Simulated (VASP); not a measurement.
All values below come from PBE GGA, VASP's PBE PAW potentials (set 64) (plane waves; VASP).

VASP input:

### POSCAR
```
WSe2
1
    3.3830090000     0.0000000000     0.0000000000
   -1.6915040000     2.9297720000     0.0000000000
    0.0000000000     0.0000000000    13.9981970000
W Se
2 4
Direct
  0.6666670000   0.3333330000   0.7500000000
  0.3333330000   0.6666670000   0.2500000000
  0.3333330000   0.6666670000   0.8710000000
  0.6666670000   0.3333330000   0.1290000000
  0.6666670000   0.3333330000   0.3710000000
  0.3333330000   0.6666670000   0.6290000000
```

INCAR:
```
! general
SYSTEM  = WSe2
PREC    = Accurate
ENCUT   = 420   ! plane-wave cut-off (eV)
LREAL   = .FALSE.   ! projection in real space or not
LASPH   = .TRUE.   ! aspherical one-centre terms

! electronic loop
EDIFF   = 1E-09   ! SCF stop (eV)
NELM    = 100   ! most electronic steps
ALGO    = Normal
LMAXMIX = 6   ! l cut-off of mixed one-centre charges

! smearing
ISMEAR  = -1   ! Fermi-Dirac
SIGMA   = 0.01

! functional
GGA     = PE   ! PBE

! ions
ISIF    = 2   ! forces and stress, cell fixed

! output
LWAVE   = .FALSE.
LCHARG  = .FALSE.
```

File KPOINTS:
```
Automatic mesh
0
G
  13 13 3
```

POTCAR, in this order: W_sv Se (PBE.64 set). Program: vasp_std.

Task: Estimate the energy per atom (σ→0), pressure, largest force.

Result: 
The energy per atom (σ→0) is -7.192 eV/atom and the pressure is -4.66 GPa. The largest force is 0.02266 Ry/bohr.

**OSZICAR**
```
...
DAV:  14    -0.431506797982E+02   -0.30217E-05   -0.48571E-06  3136   0.127E-02    0.461E-03
DAV:  15    -0.431506801354E+02   -0.33718E-06   -0.10021E-06  3108   0.469E-03    0.271E-03
DAV:  16    -0.431506802296E+02   -0.94170E-07   -0.10340E-07  3361   0.177E-03    0.680E-04
DAV:  17    -0.431506802883E+02   -0.58689E-07   -0.34468E-08  3039   0.801E-04    0.269E-04
DAV:  18    -0.431506802802E+02    0.80372E-08   -0.25672E-09  2566   0.280E-04    0.860E-05
DAV:  19    -0.431506802758E+02    0.44647E-08   -0.25113E-10  2114   0.931E-05    0.342E-05
DAV:  20    -0.431506802756E+02    0.13279E-09   -0.41160E-11  2128   0.360E-05
   1 F= -.43150680E+02 E0= -.43150680E+02  d E =-.636800E-18
```

The structure is a computed database's layered WSe2 entry (P6_3/mmc) with its cell scaled on purpose; the negative pressure shows that it is stretched at this level, so pressure and forces aren't those of the equilibrium crystal. How the phase stands against other phases isn't given here. The cell was not relaxed at this level. The run is one of a series of settings (EDIFF = 1E-09, ENCUT = 420, KPOINTS 13×13×3 Γ-centred mesh against the base run), some of them coarse on purpose.
